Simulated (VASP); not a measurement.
Pb (fcc): the cohesive energy from VASP (plane waves, PAW) at several levels of theory. Atoms are spin-polarised in a large box without symmetry, with the spin fixed by Hund's rule, and may not be in the lowest state of each functional; no zero-point energy is added. Spin-orbit coupling is left out. It lowers the free Pb atom much more than the metal, so much of the overbinding here comes from its absence, and the errors against measurement don't rank the functionals themselves.

```json
[
 {"level": "LDA", "cohesive energy (eV/atom)": "3.79", "error against measurement": "+86.9 %"},
 {"level": "PBE", "cohesive energy (eV/atom)": "2.95", "error against measurement": "+45.1 %"},
 {"level": "PBEsol", "cohesive energy (eV/atom)": "3.34", "error against measurement": "+64.4 %"},
 {"level": "revPBE", "cohesive energy (eV/atom)": "2.55", "error against measurement": "+25.6 %"},
 {"level": "RPBE", "cohesive energy (eV/atom)": "2.50", "error against measurement": "+23.0 %"},
 {"level": "PW91", "cohesive energy (eV/atom)": "3.00", "error against measurement": "+47.9 %"},
 {"level": "PBE-D3(BJ)", "cohesive energy (eV/atom)": "3.34", "error against measurement": "+64.7 %"},
 {"level": "revTPSS", "cohesive energy (eV/atom)": "3.16", "error against measurement": "+55.7 %"},
 {"level": "r2SCAN", "cohesive energy (eV/atom)": "2.81", "error against measurement": "+38.5 %"}
]
```

Measured: 2.03 eV/atom at 0 K (as given by Kittel, Introduction to Solid State Physics (2005); 0 K, 1 atm; zero-point vibration energy not added).

The cell of the LDA run:

Space group Fm-3m (No. 225); a = 4.8839 Å, b = 4.8839 Å, c = 4.8839 Å, α = 90.00°, β = 90.00°, γ = 90.00°

```tsv
atom	site	symmetry	x	y	z
Pb	4a	m-3m	0.0000	0.0000	0.0000
```
(The calculation used a cell of 1 atom; values per cell refer to that cell.)

Only levels that ran to the end are used. Left out are those held back, those with too coarse a band path, GW runs whose mesh misses a band edge, hybrids' fits of cells that aren't cubic and levels without matching references; a question may draw on a part of the rest.

The compound is Pb in the fcc structure.
